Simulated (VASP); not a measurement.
```
TiI3
1.0
    7.14160     0.00000     0.00000
   -3.57080     6.18481     0.00000
    0.00000     0.00000     6.51020
I Ti
6 2
Cartesian
  2.26424   0.00000   1.62755
  1.13212   1.96089   4.88265
 -1.13212   1.96089   1.62755
  4.87736   0.00000   4.88265
  2.43868   4.22391   1.62755
 -2.43868   4.22391   4.88265
  0.00000   0.00000   0.00000
  0.00000   0.00000   3.25510
```

Calculation: PBEsol GGA, VASP's PBE PAW potentials (set 64) (plane waves; VASP). Run with 300 eV cut-off, 2×2×2 Γ-centred mesh, Fermi-Dirac smearing of 0.10 eV, potentials I Ti_sv.

At this cut-off the stress carries a Pulay error, which pulls relaxed volumes low. Energy and stress use the plane-wave basis of the starting cell.

Task: The ions, cell shape and volume are relaxed. Which structure does the run end with?

Result: 
```
TiI3
1.0
    7.14198     0.00000     0.00000
   -3.57099     6.18514     0.00000
    0.00000     0.00000     6.31196
I Ti
6 2
Direct
  0.31676   0.00000   0.25000
  0.31676   0.31676   0.75000
  0.00000   0.31676   0.25000
  0.68324   0.00000   0.75000
  0.68324   0.68324   0.25000
  0.00000   0.68324   0.75000
  0.00000   0.00000   0.00000
  0.00000   0.00000   0.50000
```
Space group P6_3/mcm (193), at a tolerance of 0.03 Å.

Task: How do energy and volume change from the first to the last step?

Result: The energy (σ→0) changes by -8.4 meV/atom and the volume by -3.0 %, in 6 ionic steps.

```tsv
step	E(σ→0) (eV)	max force (eV/Å)	pressure (GPa)	volume (Å³)
1	-33.4673	0.237	-1.21	287.55
2	-33.5094	0.200	0.64	276.39
3	-33.5139	0.069	0.07	279.50
4	-33.5242	0.047	0.04	279.26
5	-33.5343	0.010	0.00	278.86
6	-33.5348	0.007	0.00	278.83
```

The structure comes from a measured TiI3 entry of the Crystallography Open Database, whose conditions weren't checked. This run relaxes it. It is run without spin polarisation, so magnetic states of the Ti³⁺ (d¹) chains aren't tried. Symmetry was kept, so distortions that lower it, such as Ti–Ti pairing along the chains, aren't found. The k-mesh is coarse (spacing up to 0.51 per Å, 2π included), so the numbers may not be converged in it. The run is one of a series of settings (EDIFFG = -0.01, IBRION = 2, ISIF = 3, NSW = 50 against the base run), some of them coarse on purpose.
